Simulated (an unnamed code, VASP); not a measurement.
# TiTe2 (2H TiTe2 monolayer) in two plane-wave programs

Aim: how closely do two programs agree when they are given the same cell, functional and k mesh? Of the first pair: The structure shown is the start of the unnamed-code relaxation below; VASP solves that cell, so the two are compared at the walk's first step.

Calculated with the unnamed code; plane waves, with VASP 6.6.1 beside it; PBE.

### Step 1. Set-up

The cell holds 3 atoms: 1 Ti and 2 Te. Cell: a = 3.797 Å, b = 3.797 Å, c = 16.860 Å, α = 90.0°, β = 90.0°, γ = 120.0°. As first built, before any earlier steps moved the atoms or strained the cell (in the runner's words): own sheet built from covalent radii; start for a relaxation. Vacuum lies along c.

### Step 2. The unnamed code: relaxation, PBE

The unnamed code runs on its default PAW (the set named soft_2) files.

The two programs are compared at the cell with which this relaxation starts, whose forces are those of its first step.

Input file input.yaml:

```yaml
crystal:
  lattice:
    - [3.79652, 0.0, 0.0]
    - [-1.89826, 3.287883, 0.0]
    - [0.0, 0.0, 16.86]
  atoms:
    - { symbol: Ti, position: [0.0, 0.0, 0.5] }
    - { symbol: Te, position: [0.33333333, 0.66666667, 0.61446159] }
    - { symbol: Te, position: [0.33333333, 0.66666667, 0.38553841] }
kpoints:
  mp_grid: { grid: [5, 5, 1] }
scf:
  occupations: { method: fermi_dirac, width: 0.05 }
  max_iter: 100
hamiltonian:
  xc: pbe
relax:
  adjacent_minimum: "off"
  f_tol: 0.05
  max_steps: 40
  cell: { fix: [c, alpha, beta] }
```

On the command line:

```sh
> dft run input.yaml --threads 4 --pin off --max-ram 10240MiB --backend cpu --events-out ev --progress --plain --runs-dir out
```

Numbers of over 12 decimals in the logs are rounded to 6 here.

Log:

```text
Engine: dft, aarch64-unknown-linux-gnu
Pseudopotentials: kind: paw
Pseudopotential: Ti, paw, valence charge 12, recommended cutoff 420 eV (normal), Ti.paw
Pseudopotential: Te, paw, valence charge 16, recommended cutoff 420 eV (normal), Te.paw
Functional definition: PBE
  parameter kappa = 0.804
  parameter beta = 0.066725
  exchange = pbe_x(kappa = kappa, mu = beta*pi^2/3)
  correlation = pbe_c(beta = beta)
Crystal: 3 atoms, lattice volume = 210.455 Å³
Basis set: ecut = 420 eV, 4125 PW (Γ), exchange–correlation on 54×54×240 points (8 copies of the dense FFT grid, shifted against one another)
Bands: 27, of which v1, the nominal top of the filled ones, is band 22 counted from 1 (21 counted from 0)
Symmetry: 12 space group operations
Space group: P-6m2 (ITA 187), of the structure as read, at distance tolerance 5.9e-5 Å
k-points: 5 of 25 (time reversal used)
Non-local potential: Ti, projectors of the file, l = 0: 3, l = 1: 2, l = 2: 3, l = 3: 1
Non-local potential: Te, projectors of the file, l = 0: 2, l = 1: 2, l = 2: 2, l = 3: 2
PAW form: soft (Blöchl's): semilocal exchange-correlation on the pseudo side does not see the compensation charge
PAW one-centre angular grid: Ti, 590 points (default); XC on 64 Gauss nodes
PAW one-centre angular grid: Te, 590 points (default); XC on 64 Gauss nodes
Initial density: superposition of atomic densities (neutral atoms: chi_scale 0, normalization atom), corrected by the library's trained network
Initial wavefunctions: pseudopotential atomic-orbital guess
Functional: x = pbe(κ = 0.804, μ = 0.219515), c = pbe(β = 0.066725)
SCF iter   1: F=—  HF=-16461.108569 eV  |F-HF|=—  |Δ(HF+E_count)|=         —  Δρ=4.37e-3  dr2=9.37e-2  ethr=1.77e-3  ⟨swp⟩=7.6  Hψ=649  notcnv=0
preconditioner: auto → LDOS  [metal: Δε(μ)=0.087 eV  Ē_g=5.680 eV  σ=0.050 eV  W_gap=0.36  n_scr=40 (ndim 8)  ℏωp=10.2 eV  f_vac=0.556  D(μ)=2.11/eV (n_scr^D=6)  β→1.0]
SCF iter   2: F=—  HF=-16461.113362 eV  |F-HF|=—  |Δ(HF+E_count)|=   4.79e-3  Δρ=3.68e-3  dr2=9.54e-2  ethr=2.13e-4  ⟨swp⟩=2.4  Hψ=224  notcnv=0
SCF iter   3: F=—  HF=-16461.106664 eV  |F-HF|=—  |Δ(HF+E_count)|=   6.70e-3  Δρ=1.05e-3  dr2=8.81e-3  ethr=2.13e-4  ⟨swp⟩=2.4  Hψ=192  notcnv=0
SCF iter   4: F=—  HF=-16461.106354 eV  |F-HF|=—  |Δ(HF+E_count)|=   3.11e-4  Δρ=3.25e-4  dr2=3.44e-4  ethr=2.00e-5  ⟨swp⟩=2.0  Hψ=155  notcnv=0
SCF iter   5: F=—  HF=-16461.106323 eV  |F-HF|=—  |Δ(HF+E_count)|=   3.08e-5  Δρ=8.91e-5  dr2=2.78e-5  ethr=7.82e-7  ⟨swp⟩=2.2  Hψ=233  notcnv=0
SCF iter   6: F=—  HF=-16461.106324 eV  |F-HF|=—  |Δ(HF+E_count)|=   9.99e-7  Δρ=2.94e-5  dr2=2.38e-6  ethr=6.31e-8  ⟨swp⟩=3.0  Hψ=276  notcnv=0
SCF iter   7: F=-16461.106325 eV  HF=-16461.106325 eV  |F-HF|=8.71e-8  |Δ(HF+E_count)|=   8.05e-7  Δρ=6.92e-6  dr2=8.62e-8  ethr=2.27e-10  ⟨swp⟩=3.4  Hψ=582  notcnv=0
SCF 1 converged in 7 iterations: F = -16461.106325 eV  dr2 = 8.62e-8
  greatest PAW one-centre occupation: 0.999 electrons in one spin orbital (limit 2), on the Ti atom at site 0 (counted from 0), in its partial waves of l = 0
relax step   1: F+E_penalty+E_count = -16461.10632468 eV  Δ(F+E_penalty+E_count) = +0.000e0 eV  max|allowed force component| = 1.289e0 eV/Å  Δτ_max = 0.0000 Å  P = -2.278 GPa  Ω = 210.455 Å³  fix = [c, alpha, beta]  reactions: c -3.787 GPa  (7 SCF iters, dr2 threshold 1.00e-7 eV, accepted)
[...]
relax step   2: F+E_penalty+E_count = -16461.31531016 eV  Δ(F+E_penalty+E_count) = -2.090e-1 eV  max|allowed force component| = 4.172e-1 eV/Å  Δτ_max = 0.1949 Å  P = +0.433 GPa  Ω = 208.800 Å³  energy of the carried Pulay correction = +8.558e-5 eV  fix = [c, alpha, beta]  reactions: c +1.110 GPa  (7 SCF iters, dr2 threshold 3.00e-7 eV, accepted)
[...]
relax step   3: F+E_penalty+E_count = -16461.33277102 eV  Δ(F+E_penalty+E_count) = -1.746e-2 eV  max|allowed force component| = 8.949e-2 eV/Å  Δτ_max = 0.0545 Å  P = -0.156 GPa  Ω = 206.609 Å³  energy of the carried Pulay correction = +1.999e-4 eV  fix = [c, alpha, beta]  reactions: c -0.249 GPa  (6 SCF iters, dr2 threshold 3.00e-7 eV, accepted)
[...]
relax step   4: F+E_penalty+E_count = -16461.33362272 eV  Δ(F+E_penalty+E_count) = -8.517e-4 eV  max|allowed force component| = 6.144e-3 eV/Å  Δτ_max = 0.0079 Å  P = -0.016 GPa  Ω = 206.392 Å³  energy of the carried Pulay correction = +2.114e-4 eV  fix = [c, alpha, beta]  reactions: c -0.017 GPa  (5 SCF iters, dr2 threshold 3.00e-7 eV, accepted)
[...]
relax step   5: F+E_penalty+E_count = -16461.33340369 eV  Δ(F+E_penalty+E_count) = +2.190e-4 eV  max|allowed force component| = 6.122e-3 eV/Å  Δτ_max = 0.0000 Å  P = -0.015 GPa  Ω = 206.392 Å³  fix = [c, alpha, beta]  reactions: c -0.017 GPa  stress off target by 1.40e-2 GPa on what of the cell is left free  SCF on the basis re-selected at this cell (its energy is not comparable with the rows above)  (6 SCF iters)
basis re-selected at this cell: Δ(F+E_penalty+E_count) = +2.190e-4 eV, ΔP = +0.001 GPa vs the last step (what re-selecting the basis moved, of the pressure what is left beyond the Pulay correction that the steps carried, after the strain that the cell walked since its last selection, with what the two solves' SCF thresholds leave and, on support functions, any second-order correction that the steps lacked; it is no m [...]
SCF converged after 6 iterations
Free energy (F): -16461.333404 eV
Harris-Foulkes:  -16461.333404 eV  (|F-HF|=1.46e-11)
Internal energy: -16461.324223 eV  (E = F + TS)
E sigma→0 (E₀):  -16461.328813 eV
Entropy (-TS):   -0.009181 eV (-3.060 meV/atom)
Fermi energy:    0.656588 eV
--- Per-component energies (eV) ---
  E_band       = -1070.660991
  E_kinetic    = 632.363235
  E_local      = -21391.088822  (includes V_loc(G=0)·N_el)
  E_nonlocal   = -611.677931
  E_hartree    = 10780.416368
  E_xc         = -345.785217
  E_vxc        = -329.810908  (∫ρ·V_xc dr)
  E_paw        = -10372.631389  (= ΣΔE_a)
  E_vpaw       = -931.279196  (= ΣTr[D̂ρ^β])
  E_aug_tail   = -0.000214  (compensation charges beyond the density's cutoff)
  E_ewald      = 4847.079747
  E_smearing   = -0.009181  (= −TS)
  E_closure    = 0.000000  (closes the sum)
  Σ components = -16461.333404   (vs F -16461.333404, Δ=0.00e0)
--- Forces (eV/Å), atoms counted from 1 ---
  atom   1  Ti     0.00000000     0.00000000    -0.00000000
  atom   2  Te     0.00000000     0.00000000    -0.00612202
  atom   3  Te    -0.00000000     0.00000000     0.00612202
  max |Σ_I F_I| component: 7.17e-17 eV/Å
--- Stress (GPa, compression-positive) ---
       -0.014042       0.000000       0.000000
        0.000000      -0.014042       0.000000
        0.000000       0.000000      -0.016920
  P = ⅓ Tr σ = -0.0150 GPa (-0.150 kbar)
--- Relaxed structure (4 steps of the walk, 4 accepted, 1 SCFs on fresh bases) ---
  F+E_penalty+E_count = -16461.33340369 eV   max|allowed force component| = 6.122e-3 eV/Å   (the final SCF, on the basis selected at the relaxed cell)
  cell:  # Å, volume = 206.3916 Å³
    - [3.759689, 0, 0]
    - [-1.879844, 3.255986, 0]
    - [0, 0, 16.86]
  atoms:
    - { symbol: Ti, position: [3.7007434429898756e-17, 3.289549685743081e-17, 0.5] }
    - { symbol: Te, position: [0.333333, 0.666667, 0.605665] }
    - { symbol: Te, position: [0.333333, 0.666667, 0.394335] }
```

The job ended after 3.1 s (4 threads of Arm Neoverse V2, shared host; peak memory 0.47 GiB).

In the SCF lines HF is the Harris–Foulkes energy and dr2 the Hartree energy of the density residual, in eV; the loop may stop once dr2 is under the threshold and the program's other checks hold. Hψ counts applications of the Hamiltonian.

### Step 3. VASP: single point, PBE, start cell, pair 1

The same cell, functional, mesh and smearing now go to VASP, with its own data sets.

Lines of VASP's logs that name or quote its potential files are left out.

Input file INCAR:

```
SYSTEM = TiTe2
PREC = Accurate
ENCUT = 400
EDIFF = 1E-06
NELM = 120
ISMEAR = -1
SIGMA = 0.05
LREAL = .FALSE.
ALGO = Normal
GGA = PE
NBANDS = 18
LASPH = .TRUE.
LORBIT = 11
LWAVE = .FALSE.
LCHARG = .FALSE.
ISIF = 2
GGA_COMPAT = .FALSE.
EFERMI = MIDGAP
```

Input file POSCAR:

```
TiTe2
1.0
    3.7965200000      0.0000000000      0.0000000000
   -1.8982600000      3.2878830000      0.0000000000
    0.0000000000      0.0000000000     16.8600000000
Ti Te
1 2
Direct
    0.0000000000      0.0000000000      0.5000000000
    0.3333333333      0.6666666667      0.6144615658
    0.3333333333      0.6666666667      0.3855384342
```

Input file KPOINTS:

```
Automatic mesh
0
Gamma
5 5 1
0 0 0
```

The projector-augmented-wave data sets are Ti_sv and Te (PBE family, release 64).

On the command line:

```sh
> mpirun -np 1 vasp_std
```

Log:

```text
[banner, memory and clock lines left out]
running    1 mpi-ranks, on    1 nodes
 distrk:  each k-point on    1 cores,    1 groups
 distr:  one band on    1 cores,    1 groups

 POSCAR found type information on POSCAR TiTe
 POSCAR found :  2 types and       3 ions
 LDA part: xc-table for (Slater+PW92), standard interpolation
 POSCAR, INCAR and KPOINTS ok, starting setup
 FFT: planning ... GRIDC
 FFT: planning ... GRID_SOFT
 FFT: planning ... GRID
 WAVECAR not read
 entering main loop
       N       E                     dE             d eps       ncg     rms          rms(c)
DAV:   1     0.123006629561E+03    0.12301E+03   -0.96708E+03   220   0.865E+02
DAV:   2    -0.319053577455E+01   -0.12620E+03   -0.12438E+03   240   0.225E+02
DAV:   3    -0.176060927734E+02   -0.14416E+02   -0.14351E+02   334   0.658E+01
DAV:   4    -0.184396389713E+02   -0.83355E+00   -0.83130E+00   246   0.143E+01
DAV:   5    -0.184980566269E+02   -0.58418E-01   -0.58361E-01   270   0.318E+00    0.117E+01
DAV:   6    -0.205488849966E+02   -0.20508E+01   -0.65345E+01   218   0.412E+01    0.226E+01
DAV:   7    -0.162523251104E+02    0.42966E+01   -0.73654E+01   234   0.439E+01    0.709E+00
DAV:   8    -0.158397374709E+02    0.41259E+00   -0.16466E+00   198   0.753E+00    0.371E+00
DAV:   9    -0.156827353857E+02    0.15700E+00   -0.20507E+00   228   0.889E+00    0.230E+00
DAV:  10    -0.156869251869E+02   -0.41898E-02   -0.10456E+00   226   0.674E+00    0.175E+00
DAV:  11    -0.156379036937E+02    0.49021E-01   -0.25539E-01   192   0.330E+00    0.435E-01
DAV:  12    -0.156384570625E+02   -0.55337E-03   -0.70158E-03   230   0.530E-01    0.329E-01
DAV:  13    -0.156378883745E+02    0.56869E-03   -0.36306E-03   214   0.410E-01    0.182E-01
DAV:  14    -0.156377845049E+02    0.10387E-03   -0.16100E-04   238   0.690E-02    0.107E-01
DAV:  15    -0.156377867803E+02   -0.22754E-05   -0.61011E-05   208   0.540E-02    0.734E-02
DAV:  16    -0.156377734303E+02    0.13350E-04   -0.30113E-04   188   0.834E-02    0.523E-02
DAV:  17    -0.156378179205E+02   -0.44490E-04   -0.16758E-05   240   0.215E-02    0.453E-02
DAV:  18    -0.156378830131E+02   -0.65093E-04   -0.12527E-05   220   0.246E-02    0.135E-02
DAV:  19    -0.156378883777E+02   -0.53646E-05   -0.71486E-07   124   0.708E-03    0.150E-02
DAV:  20    -0.156379444091E+02   -0.56031E-04   -0.84656E-06   216   0.162E-02    0.793E-03
DAV:  21    -0.156379455415E+02   -0.11324E-05   -0.17772E-07   116   0.310E-03    0.703E-03
DAV:  22    -0.156379472864E+02   -0.17449E-05   -0.65266E-08   126   0.153E-03    0.385E-03
DAV:  23    -0.156379476782E+02   -0.39180E-06   -0.35786E-08   112   0.113E-03
   1 F= -.15637948E+02 E0= -.15628928E+02  d E =-.180394E-01
```

Hardware: 1 MPI rank of Intel Xeon Platinum 8488C (Sapphire Rapids), shared host.

From OUTCAR (step 3):

```text
ion  position               nearest neighbor table
   1  0.000  0.000  0.500-   2 2.92   3 2.92   2 2.92   3 2.92   2 2.92   3 2.92
   2  0.333  0.667  0.614-   1 2.92   1 2.92   1 2.92
   3  0.333  0.667  0.386-   1 2.92   1 2.92   1 2.92

  LATTYP: Found a hexagonal cell.
 ALAT       =     3.7965200000
 C/A-ratio  =     4.4409090430

 Subroutine GETGRP returns: Found 12 space group operations
 (whereof 12 operations were pure point group operations)

The static configuration has the point symmetry D_3h.

 Found      5 irreducible k-points:

   k-points           NKPTS =      5   k-points in BZ     NKDIM =      5   number of bands    NBANDS=     18

   dimension x,y,z NGX =    28 NGY =   28 NGZ =  112
   dimension x,y,z NGXF=    56 NGYF=   56 NGZF=  224

   ENCUT  =  400.0 eV  29.40 Ry    5.42 a.u.   6.19  6.19 27.49*2*pi/ulx,y,z

   NELECT =      24.0000    total number of electrons

 k-points in reciprocal lattice and weights: Automatic mesh
   0.00000000  0.00000000  0.00000000       0.040
   0.20000000  0.00000000  0.00000000       0.240
   0.40000000  0.00000000  0.00000000       0.240
   0.20000000  0.20000000  0.00000000       0.240
   0.40000000  0.20000000  0.00000000       0.240

 average (electrostatic) potential at core
       1 -82.1923       2 -94.4079       3 -94.4079

 E-fermi :  -0.6340

 k-point     1 :       0.0000    0.0000    0.0000
  band No.  band energies     occupation
    ...
      8      -1.9613      2.00000
      9      -1.1635      1.99995
     10      -1.1635      1.99995
     11      -0.6234      0.89456
     12      -0.6234      0.89456
     13      -0.0821      0.00003
     14       1.7620      0.00000
     15       1.7620      0.00000
     16       1.8170      0.00000
     17       1.8170      0.00000
    ...

 k-point     2 :       0.2000    0.0000    0.0000
  band No.  band energies     occupation
    ...
      8      -2.4289      2.00000
      9      -2.1126      2.00000
     10      -1.4452      2.00000
     11      -1.0897      1.99978
     12      -1.0365      1.99936
     13      -0.2397      0.00075
     14       0.9696      0.00000
     15       1.1576      0.00000
     16       1.2894      0.00000
     17       1.9268      0.00000
    ...

 k-point     3 :       0.4000    0.0000    0.0000
  band No.  band energies     occupation
    ...
      8      -3.7568      2.00000
      9      -3.2165      2.00000
     10      -1.6680      2.00000
     11      -1.6243      2.00000
     12      -0.9073      1.99158
     13      -0.5608      0.37600
     14       0.8153      0.00000
     15       0.9793      0.00000
     16       1.7196      0.00000
     17       2.0424      0.00000
    ...

  Total       -2.0572220     -2.0572223     -4.9921667      0.0000000     -0.0000000      0.0000000
  in kB      -15.6614556    -15.6614578    -38.0049395      0.0000000     -0.0000000      0.0000000
  external PRESSURE =     -23.1092843 kB  Pullay stress =       0.0000000 kB

  energy-cutoff  :      400.00
  volume of cell :      210.46
      direct lattice vectors                 reciprocal lattice vectors
     3.796520000  0.000000000  0.000000000     0.263399113  0.152073538  0.000000000
    -1.898260000  3.287883000  0.000000000     0.000000000  0.304147076  0.000000000
     0.000000000  0.000000000 16.860000000     0.000000000  0.000000000  0.059311981

 POSITION                                       TOTAL-FORCE (eV/Angst)
 -----------------------------------------------------------------------------------
      0.00000      0.00000      8.43000         0.000000      0.000000      0.000000
     -0.00000      2.19192     10.35982        -0.000000      0.000000     -1.274299
     -0.00000      2.19192      6.50018        -0.000000     -0.000000      1.274299
 -----------------------------------------------------------------------------------
    total drift:                                0.000001      0.000002     -0.000000

  FREE ENERGIE OF THE ION-ELECTRON SYSTEM (eV)
  ---------------------------------------------------
  free  energy   TOTEN  =       -15.6379476782 eV

  energy  without entropy=      -15.6199082618  energy(sigma->0) =      -15.62892797

 total charge
# of ion       s       p       d       tot
------------------------------------------
    1        2.145   6.079   1.800  10.023
    2        1.386   1.949   0.025   3.360
    3        1.386   1.949   0.025   3.360
--------------------------------------------------
tot          4.917   9.976   1.850  16.744

[... 2 further parts left out ...]
```

This run has no spin polarisation, so a moment on Ti, if there is one, isn't seen. The gap is under twice the smearing width, so the edge states are partly filled and the run can't tell a small gap from a semimetal.

### Step 4. Side by side

Known differences besides the potentials themselves: the data sets hold 44 valence electrons in the unnamed code (on its default PAW (the set named soft_2) files) and 24 in VASP; the cutoff is 420 eV in the unnamed code and 400 eV in VASP. Total energies have different zeros and are not compared.

Forces (eV/Å; atoms numbered as in POSCAR):

```
atom       unnamed x, y, z          VASP x, y, z
 Ti1   0.000, 0.000, 0.000   0.000, 0.000, 0.000
 Te2  0.000, 0.000, -1.289  0.000, 0.000, -1.274
 Te3   0.000, 0.000, 1.289   0.000, 0.000, 1.274
```

The forces differ by 6.9 meV/Å r.m.s., which is 1.1 % of the r.m.s. force of 0.601 eV/Å (both taken over all components). Where the cell holds vacuum, a pressure given here is an average over it and none of the material.

### Step 5. The unnamed code: relaxation, PBE

This run makes the geometry at which the two programs are then compared.

The structure compared here is the end of the unnamed-code relaxation.

This is the run of step 2 again, met here at its other cell.

### Step 6. VASP: single point, PBE, cell relaxed in part, pair 2

The same cell, functional, mesh and smearing now go to VASP, with its own data sets.

Edit INCAR of step 3 so:

```diff
@@ -2,3 +2,3 @@
 PREC = Accurate
-ENCUT = 400
+ENCUT = 500
 EDIFF = 1E-06
```

Input file POSCAR:

```
TiTe2
1.0
    3.7596889863      0.0000000000      0.0000000000
   -1.8798444932      3.2559861725      0.0000000000
    0.0000000000      0.0000000000     16.8600000000
Ti Te
1 2
Direct
    0.0000000000      0.0000000000      0.5000000000
    0.3333333333      0.6666666667      0.6056647780
    0.3333333333      0.6666666667      0.3943352220
```

KPOINTS is that of step 3.

On the command line:

```sh
> mpirun -np 1 vasp_std
```

Log:

```text
[... set-up lines as in an earlier step ...]
 entering main loop
       N       E                     dE             d eps       ncg     rms          rms(c)
DAV:   1     0.135363752808E+03    0.13536E+03   -0.10602E+04   220   0.103E+03
DAV:   2    -0.702658523895E+00   -0.13607E+03   -0.13270E+03   240   0.238E+02
DAV:   3    -0.168294201403E+02   -0.16127E+02   -0.15939E+02   298   0.711E+01
DAV:   4    -0.181034245591E+02   -0.12740E+01   -0.12668E+01   248   0.187E+01
[...]
DAV:  21    -0.158626848632E+02   -0.46507E-05   -0.20792E-07   148   0.267E-03    0.416E-03
DAV:  22    -0.158626858798E+02   -0.10166E-05   -0.14176E-07   120   0.289E-03    0.187E-03
DAV:  23    -0.158626862000E+02   -0.32022E-06   -0.84566E-08   112   0.181E-03
   1 F= -.15862686E+02 E0= -.15858056E+02  d E =-.925990E-02
```

OUTCAR, selected parts (step 6):

```text
  Total       -0.0213925     -0.0213925      0.0192880      0.0000000      0.0000000      0.0000000
  in kB       -0.1660658     -0.1660658      0.1497288      0.0000000      0.0000000      0.0000000
  external PRESSURE =      -0.0608009 kB  Pullay stress =       0.0000000 kB

 POSITION                                       TOTAL-FORCE (eV/Angst)
 -----------------------------------------------------------------------------------
      0.00000      0.00000      8.43000         0.000000     -0.000000      0.000000
     -0.00000      2.17066     10.21151        -0.000000      0.000000      0.008910
     -0.00000      2.17066      6.64849        -0.000000      0.000000     -0.008910
 -----------------------------------------------------------------------------------
    total drift:                                0.000001     -0.000000     -0.000000

  FREE ENERGIE OF THE ION-ELECTRON SYSTEM (eV)
  ---------------------------------------------------
  free  energy   TOTEN  =       -15.8626862000 eV

  energy  without entropy=      -15.8534262960  energy(sigma->0) =      -15.85805625

[... 1 part as in an earlier step ...]

[... 2 further parts left out ...]
[key lines of the parts left out:]
E-fermi :  -0.6912
```

[end of part 1 of 2]

[Lines on the potential files, build, host, timing and source positions are cut from VASP's logs without a mark.]

[Logs are printed without paths, hosts, clocks, repeated set-up lines and the standing remarks that a program may print on its own settings, such as how far it seeks lower states.]

[Hosts, paths, dates, database ids (printed as entryN), source tags and the programs' standing remarks are cut or masked in the printed files.]

[VASP runs that did not converge can be left out without a line of their own.]
